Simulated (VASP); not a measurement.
Given:

```
NiSi2
1.0
    0.00000     2.69228     2.69228
    2.69228     0.00000     2.69228
    2.69228     2.69228     0.00000
Si Ni
2 1
Direct
  0.25000   0.25000   0.25000
  0.75000   0.75000   0.75000
  0.00000   0.00000   0.00000
```

Level of theory: r2SCAN meta-GGA, VASP's PBE PAW potentials (set 64) (plane waves; VASP). Numerical set-up: 480 eV cut-off, 10×10×10 Γ-centred mesh, first-order Methfessel-Paxton smearing of 0.10 eV, potentials Si Ni.

Each relaxation starts from this cell; other phases were not tried. The cell was not relaxed at this level, where it is already under a pressure of 0.34 GPa, so the volume changes are not counted from zero pressure. Relaxed lengths and angles are those of the conventional cubic cell.

Task: The cell is relaxed at 1 GPa. What happens?

Result: The volume per atom goes from 13.01 to 12.96 Å³ (-0.4 %), and the cell becomes a = b = c = 5.3774 Å, α = β = γ = 90.00°, space group Fm-3m.

Task: The cell is relaxed at 30 GPa. What happens?

Result: The volume per atom goes from 13.01 to 11.38 Å³ (-12.5 %), and the cell becomes a = b = c = 5.150 Å, α = β = γ = 90.00°, space group Fm-3m.

Failed runs are left out, and for metals the shear rows, which the mesh's noise covers.

The compound is NiSi2 in the fluorite structure. The run is not spin-polarised, so no magnetic state was tried.
